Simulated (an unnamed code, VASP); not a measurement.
# TePb: VASP beside the unnamed code, part 3 of 3

One calculation is typed for both programs; each brings its own data sets. How far apart do they land? The cell is taken from a series of runs on this material, whose earlier steps may have relaxed, scaled, displaced or heated it; both programs get it as it stands.

VASP 6.6.1 and the unnamed code.

So far: The structure; VASP: zone-centre phonons, LDA.

In doubt: the program warns that the response may not be converged on this k-mesh, which bears on dielectric and field responses.

### Step 3. The unnamed code: zone-centre phonons, LDA

Level of this step: the unnamed code beside VASP: Kohn-Sham DFT, plane waves, LDA (unnamed code).

The unnamed code runs on its PAW soft_1 files.

The same cell, functional (in two slightly different forms) and mesh now go to the unnamed code, which takes its cutoff from its data sets.

The input, input.yaml:

```yaml
crystal:
  lattice:
    - [3.1883516062, 3.1883516062, 0.0]
    - [-3.1883516062, 3.1883516062, 0.0]
    - [0.0, 0.0, 30.25999444]
  atoms:
    - { symbol: Pb, position: [0.0, 0.0, 0.2243523221] }
    - { symbol: Pb, position: [0.5, 0.5, 0.3119993957] }
    - { symbol: Te, position: [0.5, 0.5, 0.2138542847] }
    - { symbol: Te, position: [0.0, 0.0, 0.3224974331] }
  periodic: [true, true, false]
kpoints:
  mp_grid: { grid: [8, 8, 1] }
hamiltonian:
  xc: lda
  pseudopotentials: { kind: paw, paw: { folder: soft_1 }, xc_functional: pbe }
scf:
  occupations: { method: fixed }
output:
  eigenvalues: true
phonons:
  method: dfpt
  dielectric: true
```

Started as:

```sh
$ dft run input.yaml --threads 4 --pin off --max-ram 16384MiB --backend cpu --events-out ev --progress --plain --runs-dir out
```

Numbers of over 12 decimals in the logs are rounded to 6 here.

What it wrote:

```text
Warning: phonons.dielectric: true without phonons.rigid_motions: the static dielectric tensor ε⁰ will be withheld (ε∞, Z* and the rows of modes are given); for a crystal or a slab, whose only rigid motions are the translations, set phonons.rigid_motions: translations
Warning: crystal.symmetry: narrowed to the stabiliser of the run's FFT grids — unitary ops 16 → 8. A phonons.method: dfpt run fills in the rows of the dynamical matrix that it does not solve by its symmetry operations, which is exact only for operations that map its FFT grids onto themselves: filled in by any other, the frequencies could depend on the order in which like atoms are typed, or, by more than the grids' own error, on where the crystal sits among the grids' points. Excluded: 8 operations. The run can therefore solve more perturbations, solve them on more k-points, or both, and cost more. [rest of the remark cut]
Engine: dft, aarch64-unknown-linux-gnu
Pseudopotentials: kind: paw
Pseudopotential: Pb, paw, valence charge 14, recommended cutoff 420 eV (normal), soft_1/Pb.paw
Pseudopotential: Te, paw, valence charge 16, recommended cutoff 420 eV (normal), soft_1/Te.paw
Functional definition: SPW92
  exchange = slater_x
  correlation = pw_c
Crystal: 4 atoms, lattice volume = 615.221 Å³
Basis set: ecut = 420 eV, 12077 PW (Γ), exchange–correlation on 64×64×432 points (8 copies of the dense FFT grid, shifted against one another)
Bands: 36, of which v1, the nominal top of the filled ones, is band 30 counted from 1 (29 counted from 0)
Symmetry: 16 space group operations
k-points: 21 of 64 (irreducible under 2 space group operations, time reversal used)
Non-local potential: Pb, projectors of the file, l = 0: 2, l = 1: 2, l = 2: 2, l = 3: 1
Non-local potential: Te, projectors of the file, l = 0: 2, l = 1: 2, l = 2: 2, l = 3: 1
PAW form: soft (Blöchl's): semilocal exchange-correlation on the pseudo side does not see the compensation charge
PAW frozen core: Pb, regenerated for the run's functional, and the local potential with it (the file was generated under x = pbe(κ = 0.804, μ = 0.219515), c = pbe(β = 0.066725))
PAW frozen core: Te, regenerated for the run's functional, and the local potential with it (the file was generated under x = pbe(κ = 0.804, μ = 0.219515), c = pbe(β = 0.066725))
PAW one-centre angular grid: Pb, 590 points (default); XC on 64 Gauss nodes
PAW one-centre angular grid: Te, 590 points (default); XC on 64 Gauss nodes
Initial density: superposition of atomic densities (neutral atoms: chi_scale 0, normalization atom)
Initial wavefunctions: pseudopotential atomic-orbital guess
Functional: x = slater, c = lda
iter 1 solved again at ethr=1.85e-3 eV; its pass at ethr=3.10e-3 eV (dr2=1.11e0 eV) is discarded
SCF iter   1: F=—  HF=-36863.982607 eV  |F-HF|=—  |Δ(HF+E_count)|=         —  Δρ=8.37e-3  dr2=1.12e0  ethr=1.85e-3  ⟨swp⟩=1.4  Hψ=4483  notcnv=0  defer=68
preconditioner: auto → Resta (q_TF=auto, 1.851 Å⁻¹)  ε∞=1.5  [insulator: Δε(μ)=1.491 eV  Ē_g=13.682 eV  n_scr=60 (ndim 8)  ℏωp=9.5 eV  f_vac=0.742  ε∞_Penn≈1.5  vacuum switching on, ρ_ref=1.4e-2 e/Å³]
SCF iter   2: F=—  HF=-36863.640331 eV  |F-HF|=—  |Δ(HF+E_count)|=   3.42e-1  Δρ=2.93e-3  dr2=5.82e-2  ethr=1.85e-3  ⟨swp⟩=3.9  Hψ=1218  notcnv=0  defer=79
SCF iter   3: F=—  HF=-36863.627489 eV  |F-HF|=—  |Δ(HF+E_count)|=   1.28e-2  Δρ=1.32e-3  dr2=1.21e-2  ethr=9.70e-5  ⟨swp⟩=3.9  Hψ=1895  notcnv=0  defer=84
SCF iter   4: F=—  HF=-36863.625852 eV  |F-HF|=—  |Δ(HF+E_count)|=   1.64e-3  Δρ=4.28e-4  dr2=2.11e-3  ethr=2.02e-5  ⟨swp⟩=4.1  Hψ=1707  notcnv=0  defer=84
SCF iter   5: F=—  HF=-36863.625401 eV  |F-HF|=—  |Δ(HF+E_count)|=   4.51e-4  Δρ=1.48e-4  dr2=1.73e-4  ethr=3.52e-6  ⟨swp⟩=3.7  Hψ=1612  notcnv=0  defer=84
SCF iter   6: F=—  HF=-36863.625382 eV  |F-HF|=—  |Δ(HF+E_count)|=   1.89e-5  Δρ=5.01e-5  dr2=2.21e-5  ethr=2.88e-7  ⟨swp⟩=3.5  Hψ=1552  notcnv=0  defer=83
SCF iter   7: F=—  HF=-36863.625377 eV  |F-HF|=—  |Δ(HF+E_count)|=   5.22e-6  Δρ=1.56e-5  dr2=1.97e-6  ethr=3.69e-8  ⟨swp⟩=3.0  Hψ=1206  notcnv=0  defer=83
SCF iter   8: F=—  HF=-36863.625505 eV  |F-HF|=—  |Δ(HF+E_count)|=   1.28e-4  Δρ=3.22e-6  dr2=6.58e-8  ethr=3.29e-9  ⟨swp⟩=3.5  Hψ=1645  notcnv=0  defer=82
SCF iter   9: F=—  HF=-36863.625505 eV  |F-HF|=—  |Δ(HF+E_count)|=   1.75e-9  Δρ=9.49e-7  dr2=4.78e-9  ethr=1.10e-10  ⟨swp⟩=3.2  Hψ=1650  notcnv=0  defer=82
SCF iter  10: F=—  HF=-36863.625505 eV  |F-HF|=—  |Δ(HF+E_count)|=   1.08e-9  Δρ=2.60e-7  dr2=5.26e-10  ethr=7.97e-12  ⟨swp⟩=2.6  Hψ=1394  notcnv=0  defer=82
SCF iter  11: F=-36863.625505 eV  HF=-36863.625505 eV  |F-HF|=1.46e-11  |Δ(HF+E_count)|=  1.16e-10  Δρ=5.44e-8  dr2=2.11e-11  ethr=1.00e-12  ⟨swp⟩=32.8  Hψ=8062  notcnv=0
SCF 1 converged in 11 iterations: F = -36863.625505 eV  dr2 = 2.11e-11
  greatest PAW one-centre occupation: 0.999 electrons in one spin orbital (limit 2), on the Te atom at site 3 (counted from 0), in its partial waves of l = 2
DFPT response loops at Γ: preconditioner auto → none (the input reference at scf.mixing.eps_inf says where Resta's filter doesn't serve); β = 0.50; Broyden in place of MSR1
── the response to a field inside a basis, on 16×16×1 k-points: an SCF that follows is theirs, and a resumed run solves both again ──
Bands: 31, of which v1, the nominal top of the filled ones, is band 30 counted from 1 (29 counted from 0)
k-points: 36
Initial density: handed on by an earlier stage of this run
Initial wavefunctions: pseudopotential atomic-orbital guess (no wavefunctions were taken with the density)
Eigensolver: Dense (36 Hₖ)
SCF iter   1: F=—  HF=-36863.571908 eV  |F-HF|=—  |Δ(HF+E_count)|=         —  Δρ=5.69e-5  dr2=1.77e-5  ethr=1.00e-1
preconditioner: auto → Resta (q_TF=auto, 1.851 Å⁻¹)  ε∞=1.6  [insulator: Δε(μ)=1.270 eV  Ē_g=12.586 eV  n_scr=60 (ndim 8)  ℏωp=9.5 eV  f_vac=0.753  ε∞_Penn≈1.6  vacuum switching on, ρ_ref=1.1e-2 e/Å³]
SCF iter   2: F=—  HF=-36863.571908 eV  |F-HF|=—  |Δ(HF+E_count)|=   2.78e-7  Δρ=2.57e-5  dr2=2.71e-6  ethr=2.95e-8
SCF iter   3: F=—  HF=-36863.571909 eV  |F-HF|=—  |Δ(HF+E_count)|=   6.54e-7  Δρ=1.26e-5  dr2=7.31e-7  ethr=4.51e-9
SCF iter   4: F=-36863.571909 eV  HF=-36863.571909 eV  |F-HF|=1.73e-8  |Δ(HF+E_count)|=   2.11e-7  Δρ=2.37e-6  dr2=4.46e-8  ethr=1.22e-9
SCF 1 converged in 4 iterations: F = -36863.571909 eV  dr2 = 4.46e-8
DFPT response loops at Γ: mixed as the last ones told, above
WARN: field response: inside a basis, on 16×16×1 points, no mesh in reach settles it: take ε∞, Z* and everything formed from them with what they may err, as stated (eps_inf_uncertainty, zstar_uncertainty_e), and compare with field_mesh: kpoints on a denser kpoints.mp_grid
SCF converged after 11 iterations
Free energy (F): -36863.625505 eV
Harris-Foulkes:  -36863.625505 eV  (|F-HF|=1.46e-11)
Internal energy: -36863.625505 eV  (E = F + TS)
E sigma→0 (E₀):  -36863.625505 eV
Fermi energy:    -4.656780 eV
--- Per-component energies (eV) ---
  E_band       = -1430.337328
  E_kinetic    = 933.742921
  E_local      = -97360.153356  (includes V_loc(G=0)·N_el)
  E_nonlocal   = 762.491572
  E_hartree    = 48027.850355
  E_xc         = -653.341328
  E_vxc        = -483.425039  (∫ρ·V_xc dr)
  E_paw        = -29215.145511  (= ΣΔE_a)
  E_vpaw       = -1338.694160  (= ΣTr[D̂ρ^β])
  E_aug_tail   = 0.000131  (compensation charges beyond the density's cutoff)
  E_ewald      = 40639.727675
  E_core_change = 1.202036  (= ΣΔE_core)
  E_smearing   = -0.000000  (= −TS)
  E_closure    = 0.000000  (closes the sum)
  Σ components = -36863.625505   (vs F -36863.625505, Δ=0.00e0)
--- Band table (eV; the first three rows and the last of 21) ---
  k-point 0: bands = [... 26 lower, -7.2838, -6.2240, -6.2240, -5.5418, -2.8125, -1.0782 (-1.0782°), -0.7329 (-0.7339°), -0.2669, ... 2 higher]
  k-point 1: bands = [... 26 lower, -7.0692, -6.1070, -5.9101, -5.5692, -2.9192, -1.0516 (-1.0516°), -0.8902 (-0.8902°), -0.8668 (-0.8668°), ... 2 higher]
  k-point 2: bands = [... 26 lower, -6.5623, -5.7890, -5.7086, -5.2649, -3.0948, -2.3019, -2.0413, -1.2848, ... 2 higher]
  k-point 20: bands = [... 26 lower, -7.8392, -7.8392, -6.2844, -6.2844, -1.6602, -1.6602, -0.9069, -0.9069, ... 2 higher]
  ° read free of the cell's end (the report's vacuum.weakly_bound_levels)
--- Phonons (Γ-DFPT): 8 representative perturbations + reference, on 21 of 64 k-points (Σ response iterations 29) ---
  ASR residual: 3.977e-4 → 0.000e0 eV/Å²; symmetrization residual: 2.137e-4 eV/Å²
  The last average, over the group as it would stand without the narrowing to the FFT grids, took up to 1.110e-4 eV/Å² of the zone centre's force constants
  ASR residual per site (eV/Å²): 3.98e-4 2.96e-4 3.49e-4 2.91e-4
  Γ frequencies (cm⁻¹): 0.00 0.00 0.00 34.36 34.36 45.17 51.41 51.41 79.71 79.71 114.15 133.34
  ε∞ (high-frequency dielectric tensor):
        7.466206    -0.000000     0.000000
       -0.000000     7.466206     0.000000
        0.000000     0.000000     1.196184
  α∞ (the layer's polarisability for a field applied outside it; Å, Gaussian; ε∞ is over the cell's 30.260 Å):
       15.570714    -0.000000     0.000000
       -0.000000    15.570714     0.000000
        0.000000     0.000000     0.472413
  ε⁰ (static dielectric tensor): not given — the deck does not say what the cell's rigid motions are, and on a molecule in a box or a wire the rigid rotations would enter the sum over the modes at Γ. For a crystal or a slab, whose only rigid motions are the translations, set phonons.rigid_motions: translations.
  Born effective charges Z* (e; rows j = field, columns β = displacement):
    site 0:
         5.86296    0.00000    0.00000
         0.00000    5.86296   -0.00000
         0.00000   -0.00000    0.17211
    site 1:
         5.86296   -0.00000   -0.00000
         0.00000    5.86296    0.00000
         0.00000   -0.00000    0.17211
    site 2:
        -5.86296    0.00000   -0.00000
        -0.00000   -5.86296   -0.00000
         0.00000    0.00000   -0.17211
    site 3:
        -5.86296    0.00000    0.00000
        -0.00000   -5.86296    0.00000
        -0.00000    0.00000   -0.17211
  Z* charge neutrality: 2.295e-2 e pre-enforcement
  solved inside a basis spanned on kpoints, on 16×16×1 k-points transformed towards the longest dipole, which do not settle them: ε∞ is read to err by 1.5e-1, Z* by 3.7e-1 e (field_mesh: kpoints solves on kpoints); Z* is corrected for what the basis lacks
  optical modes at Γ without the LO–TO term, one row a degenerate level:
      ω (cm⁻¹)  modes    IR ((D/Å)²/amu)
         34.36      2             0.0000
         45.17      1             0.0000
         51.41      2            40.1699
         79.71      2             0.0000
        114.15      1             0.0000
        133.34      1             0.0173
```

Wall time 3.9 min (4 threads of Arm Neoverse V1, shared host); peak memory 2.6 GiB.

In the SCF lines HF is the Harris–Foulkes energy and dr2 the Hartree energy of the density residual, in eV; the loop may stop once dr2 is under the threshold and the program's other checks hold. Hψ counts applications of the Hamiltonian.

### Step 4. Side by side

Known differences besides the potentials themselves: fixed occupations in the unnamed code, narrow Gaussian smearing in VASP; the unnamed code cuts the interaction across the vacuum, VASP repeats the sheet without a dipole correction; VASP's response is taken on the typed mesh, the unnamed code refines its own for the field response alone; the data sets hold 60 valence electrons in the unnamed code (on its PAW soft_1 files) and 40 in VASP; the cutoff is 420 eV in the unnamed code and 500 eV in VASP; VASP's log shows a relativistic correction to its local exchange, the unnamed code's none. Total energies have different zeros and are not compared.

The two programs side by side:

| quantity | unnamed code | VASP | difference |
| --- | --- | --- | --- |
| optical mode 1 to 2 (cm⁻¹) | 34.4 | 35.3 | -0.9 |
| optical mode 3 (cm⁻¹) | 45.2 | 44.6 | +0.6 |
| optical mode 4 to 5 (cm⁻¹) | 51.4 | 53.1 | -3.15 % |
| optical mode 6 to 7 (cm⁻¹) | 79.7 | 82.1 | -2.93 % |
| optical mode 8 (cm⁻¹) | 114.2 | 114.8 | -0.61 % |
| optical mode 9 (cm⁻¹) | 133.3 | 133.6 | -0.17 % |

Not compared: the dielectric constant (it scales with the vacuum, whose height the programs need not share). Modes are paired by rising frequency, not by their patterns, so a pair may set unlike modes beside each other; they are those without the splitting of longitudinal modes. Where the cell holds vacuum, a pressure given here is an average over it and none of the material.

### Step 5. Results

| Property | Result |
| --- | --- |
| r.m.s. difference of the optical zone-centre modes, each program's sorted by frequency (zone-centre phonons, LDA) | 1.5 cm⁻¹ |
| difference in optical mode 4 to 5 (zone-centre phonons, LDA) | -3.1 % |

What this shows: The r.m.s. difference of the optical zone-centre modes, each program's sorted by frequency is 1.5 cm⁻¹ (zone-centre phonons, LDA). The data sets hold unlike numbers of valence electrons (60 in the unnamed code and 40 in VASP), so part of the differences may come from the potentials. Among the rows given in per cent, the largest difference of the zone-centre phonons, LDA pair is in optical mode 4 to 5, -3.1 %. Such differences can come from data sets, numerical settings and the points named under the comparisons, not from the functional's error against experiment.

[Lines on the potential files, build, host, timing and source positions are cut from VASP's logs without a mark.]

[Logs are printed without paths, hosts, clocks, repeated set-up lines and the standing remarks that a program may print on its own settings, such as how far it seeks lower states.]

[Hosts, paths, dates, database ids (printed as entryN), source tags and the programs' standing remarks are cut or masked in the printed files.]

[VASP runs that did not converge can be left out without a line of their own.]
